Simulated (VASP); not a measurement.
All values below come from PBE0 hybrid, VASP's PBE PAW potentials (set 64) (plane waves; VASP 6.6.1).

Input for VASP

File KPOINTS:
```
Automatic mesh
0
Gamma
5 5 3
0 0 0
```

### POSCAR
```
MgI2
1
    4.1948410000     0.0000000000     0.0000000000
   -2.0974200000     3.6328380000     0.0000000000
    0.0000000000     0.0000000000     7.1043090000
Mg I
1 2
Direct
  0.0000000000   0.0000000000   0.0000000000
  0.3333330000   0.6666670000   0.2340800000
  0.6666670000   0.3333330000   0.7659200000
```

INCAR:
```
SYSTEM = MgI2
PREC = Accurate; ENCUT = 300; LREAL = F
LASPH = T; ISYM = 3
EDIFF = 1E-6; NELM = 100; ALGO = Normal
LMAXMIX = 4
ISMEAR = 0; SIGMA = 0.01
GGA = PE; LHFCALC = T; AEXX = 0.25
HFRCUT = -1; PRECFOCK = Fast
ISIF = 2
LWAVE = F; LCHARG = F
```

POTCAR, in this order: Mg I (PBE.64 set). Program: vasp_std.

The run wrote:

File OUTCAR:
```
 ion  position               nearest neighbor table
   1  0.000  0.000  0.000-   2 2.94   3 2.94   2 2.94   3 2.94   3 2.94   2 2.94
   2  0.333  0.667  0.234-   1 2.94   1 2.94   1 2.94
   3  0.667  0.333  0.766-   1 2.94   1 2.94   1 2.94
  LATTYP: Found a hexagonal cell.
 ALAT       =     4.1948410000
 C/A-ratio  =     1.6935824266
 Subroutine PRICEL returns:
 Original cell was already a primitive cell.
 Subroutine GETGRP returns: Found 12 space group operations
The static configuration has the point symmetry D_3d.
The dynamic configuration has the point symmetry D_3d.
 Subroutine INISYM returns: Found 12 space group operations
 Subroutine IBZKPT returns following result:
 Found     12 irreducible k-points:

 Following reciprocal coordinates:
            Coordinates               Weight
  0.000000  0.000000  0.000000      1.000000
  0.200000 -0.000000  0.000000      6.000000
  0.400000 -0.000000  0.000000      6.000000
  0.200000  0.200000  0.000000      6.000000
  0.400000  0.200000  0.000000      6.000000
  0.000000  0.000000  0.333333      2.000000
  0.200000 -0.000000  0.333333      6.000000
...
```

**OSZICAR**
```
       N       E                     dE             d eps       ncg     rms          rms(c)
DAV:   1    -0.244167491475E+04   -0.24417E+04   -0.44654E+03   288   0.668E+02
DAV:   2    -0.251275800193E+04   -0.71083E+02   -0.66202E+02   412   0.132E+02
DAV:   3    -0.251807308266E+04   -0.53151E+01   -0.53001E+01   352   0.442E+01
DAV:   4    -0.251819214823E+04   -0.11907E+00   -0.11905E+00   408   0.842E+00
DAV:   5    -0.100020633392E+02    0.25082E+04   -0.71260E+00   288   0.166E+01    0.633E+00
DAV:   6    -0.989780111733E+01    0.10426E+00   -0.74234E-01   312   0.508E+00    0.587E+00
DAV:   7    -0.988022122378E+01    0.17580E-01   -0.11278E-01   348   0.192E+00    0.420E+00
DAV:   8    -0.987383619631E+01    0.63850E-02   -0.13107E-02   348   0.711E-01    0.268E+00
DAV:   9    -0.987013354148E+01    0.37027E-02   -0.20074E-03   336   0.322E-01    0.160E+00
DAV:  10    -0.986863280814E+01    0.15007E-02   -0.86342E-04   344   0.213E-01    0.907E-01
DAV:  11    -0.986811748142E+01    0.51533E-03   -0.31778E-04   336   0.129E-01    0.502E-01
DAV:  12    -0.986793927313E+01    0.17821E-03   -0.10026E-04   336   0.746E-02    0.276E-01
DAV:  13    -0.986787639624E+01    0.62877E-04   -0.34029E-05   340   0.448E-02    0.153E-01
DAV:  14    -0.986785469284E+01    0.21703E-04   -0.12915E-05   332   0.281E-02    0.847E-02
DAV:  15    -0.986784748214E+01    0.72107E-05   -0.50596E-06   340   0.177E-02    0.472E-02
DAV:  16    -0.986784516720E+01    0.23149E-05   -0.18084E-06   240   0.112E-02    0.268E-02
DAV:  17    -0.986784447897E+01    0.68824E-06   -0.10150E-06   228   0.905E-03
   1 F= -.98678445E+01 E0= -.98678445E+01  d E =-.812685E-19
```

### OUTCAR
```
------------------------ aborting loop because EDIFF is reached ----------------------------------------
  FORCE on cell =-STRESS in cart. coord.  units (eV):
  Direction    XX          YY          ZZ          XY          YZ          ZX
  --------------------------------------------------------------------------------------
  Total       -0.2919803     -0.2919802     -0.0938538     -0.0000000      0.0000000      0.0000000
  in kB       -4.3209649     -4.3209629     -1.3889265     -0.0000006      0.0000000      0.0000000
  external PRESSURE =      -3.3436181 kB  Pullay stress =       0.0000000 kB
  volume of cell :      108.26
      direct lattice vectors                 reciprocal lattice vectors
     4.194841000  0.000000000  0.000000000     0.238388058  0.137633410  0.000000000
    -2.097420000  3.632838000  0.000000000     0.000000000  0.275266885  0.000000000
     0.000000000  0.000000000  7.104309000     0.000000000  0.000000000  0.140759643
 POSITION                                       TOTAL-FORCE (eV/Angst)
 -----------------------------------------------------------------------------------
      0.00000      0.00000      0.00000         0.000000      0.000000      0.000000
     -0.00000      2.42189      1.66298         0.000000      0.000000     -0.111120
      2.09742      1.21094      5.44133        -0.000000      0.000000      0.111120
 -----------------------------------------------------------------------------------
    total drift:                                0.000000      0.000000     -0.000001
  FREE ENERGIE OF THE ION-ELECTRON SYSTEM (eV)
  ---------------------------------------------------
  free  energy   TOTEN  =        -9.8678444790 eV

  energy  without entropy=       -9.8678444790  energy(sigma->0) =       -9.86784448

  exchange ACFDT corr.  =         0.00000000  see jH, gK, PRB 81, 115126
```
(Selected blocks of OUTCAR.)

The structure comes from a computed database's MgI2 entry; how it stands against other phases isn't given here. The cell was not relaxed at this level. The stress and pressure at this 300 eV cutoff can carry an error from the incomplete basis (Pulay stress). The zero printed for it is only the input setting, not a computed value, so check the pressure at a higher cutoff before relaxing the cell.
